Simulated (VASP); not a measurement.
OSZICAR of a VASP run on GaN:

**OSZICAR**
```
       N       E                     dE             d eps       ncg     rms          rms(c)
DAV:   1     0.226549745873E+03    0.22655E+03   -0.21095E+04   806   0.126E+03
DAV:   2    -0.649058354372E+02   -0.29146E+03   -0.27902E+03  1070   0.258E+02
DAV:   3    -0.846679876103E+02   -0.19762E+02   -0.19570E+02   981   0.749E+01
DAV:   4    -0.850461121826E+02   -0.37812E+00   -0.37631E+00  1006   0.106E+01
DAV:   5    -0.850577124011E+02   -0.11600E-01   -0.11595E-01  1031   0.164E+00    0.228E+01
DAV:   6    -0.727161919277E+02    0.12342E+02   -0.57567E+01   946   0.332E+01    0.939E+00
DAV:   7    -0.726545209489E+02    0.61671E-01   -0.25836E+00   974   0.777E+00    0.530E+00
DAV:   8    -0.725040716551E+02    0.15045E+00   -0.14302E-01   988   0.239E+00    0.128E+00
DAV:   9    -0.724925395535E+02    0.11532E-01   -0.17912E-02  1044   0.796E-01    0.250E-01
DAV:  10    -0.724939906453E+02   -0.14511E-02   -0.70247E-03  1052   0.373E-01    0.127E-01
DAV:  11    -0.724937729235E+02    0.21772E-03   -0.17274E-03   988   0.192E-01    0.240E-02
DAV:  12    -0.724937785184E+02   -0.55949E-05   -0.74976E-05   988   0.529E-02
   1 F= -.72493779E+02 E0= -.72493779E+02  d E =-.109952E-16
```

Question: Which electronic solver shows in the log?

Answer: It is blocked Davidson (ALGO = Normal, or the opening steps of other solvers). The INCAR had ALGO = Normal.

Question: Can the final energy be trusted as converged?

Answer: Self-consistency was reached. It stopped with EDIFF = 1E-5, NELM = 100 (PBE GGA, plane waves, VASP's PBE PAW potentials (set 64)).

The cell is a supercell, built from GaN (zinc blende, a metastable form; wurtzite is the usual one). Its (111) planes are slid part of the way along <112> at one boundary and the atoms aren't relaxed, so the energy isn't that of the perfect crystal.
